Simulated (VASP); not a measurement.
The input files of a VASP run:

POSCAR:
```
Yb
1
    0.0000000000     2.7948000000     2.7948000000
    2.7948000000     0.0000000000     2.7948000000
    2.7948000000     2.7948000000     0.0000000000
Yb
1
Direct
  0.0000000000   0.0000000000   0.0000000000
```

### INCAR
```
SYSTEM = Yb
PREC = Accurate
ENCUT = 400
EDIFF = 1E-6
NELM = 100
ALGO = Normal
LREAL = .FALSE.
LASPH = .TRUE.
ISMEAR = 1
SIGMA = 0.1
GGA = PE
LMAXMIX = 6
LWAVE = .FALSE.
LCHARG = .FALSE.
ISIF = 2
ICHARG = 11
```

### KPOINTS
```
Automatic mesh
0
Gamma
9 9 9
0 0 0
```

POTCAR, in this order: Yb_2 (PBE.64 set). Program: vasp_std.

Output of the run:

### standard output
```
 POSCAR found type information on POSCAR Yb
 POSCAR found :  1 types and       1 ions
 Reading from existing POTCAR
 Reading from existing POTCAR
 LDA part: xc-table for (Slater+PW92), standard interpolation
 WARNING: stress and forces are not correct
 POSCAR, INCAR and KPOINTS ok, starting setup
 WAVECAR not read
 WARNING: CHGCAR is incomplete

 -----------------------------------------------------------------------------
|                                                                             |
|     EEEEEEE  RRRRRR   RRRRRR   OOOOOOO  RRRRRR      ###     ###     ###     |
|     E        R     R  R     R  O     O  R     R     ###     ###     ###     |
|     E        R     R  R     R  O     O  R     R     ###     ###     ###     |
|     EEEEE    RRRRRR   RRRRRR   O     O  RRRRRR       #       #       #      |
|     E        R   R    R   R    O     O  R   R                               |
|     E        R    R   R    R   O     O  R    R      ###     ###     ###     |
|     EEEEEEE  R     R  R     R  OOOOOOO  R     R     ###     ###     ###     |
|                                                                             |
|     ICHARG>10                                                               |
|                                                                             |
|       ---->  I REFUSE TO CONTINUE WITH THIS SICK JOB ... BYE!!! <----       |
|                                                                             |
 -----------------------------------------------------------------------------
```

**Question.** From input and log, find the fault in this run and mend it.

**Answer.** The cause: ICHARG = 11 asks for a fixed density, but there is no CHGCAR. VASP stops with an error: ERROR: charge density could not be read from file CHGCAR for ICHARG>10 ----> I REFUSE TO CONTINUE WITH THIS SICK JOB ... BYE!!! <---- To mend it, run self-consistently first and keep its CHGCAR, or remove ICHARG. The plain static run on this cell (PBE GGA, plane waves, VASP's PBE PAW potentials (set 64)) converges, and its OSZICAR ends with
```
   1 F= -.14490871E+01 E0= -.14494314E+01  d E =0.103290E-02
```

The crystal is elemental Yb in the fcc structure. The cell was not relaxed at this level. The potential Yb_2 describes divalent Yb, with the filled, non-magnetic 4f shell frozen in the core, so the 4f bands are missing.
